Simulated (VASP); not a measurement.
OSZICAR of a VASP run on InPd:

OSZICAR:
```
       N       E                     dE             d eps       ncg     rms          rms(c)
DAV:   1    -0.336273862166E+02   -0.33627E+02   -0.26367E-04  2748   0.113E-01    0.277E-02
DAV:   2    -0.336273785026E+02    0.77140E-05   -0.21523E-04  2760   0.143E-01    0.289E-02
DAV:   3    -0.336273623042E+02    0.16198E-04   -0.59060E-05  2606   0.893E-02    0.720E-03
DAV:   4    -0.336273621376E+02    0.16660E-06   -0.11508E-05  2508   0.211E-02    0.418E-03
DAV:   5    -0.336273624565E+02   -0.31884E-06   -0.31982E-06  1829   0.167E-02
   1 F= -.33627362E+02 E0= -.33625369E+02  d E =-.598134E-02
```

### Question
Which electronic solver shows in the log?

### Answer
It is blocked Davidson (ALGO = Normal, or the opening steps of other solvers). The INCAR had ALGO = Normal.

### Question
Can the final energy be trusted as converged?

### Answer
Self-consistency was reached. It stopped with EDIFF = 1E-6, NELM = 100 (PBE GGA, plane waves, VASP's PBE PAW potentials (set 64)).

The cell is a thin slab with vacuum, built from PdIn (CsCl type): (110) face.
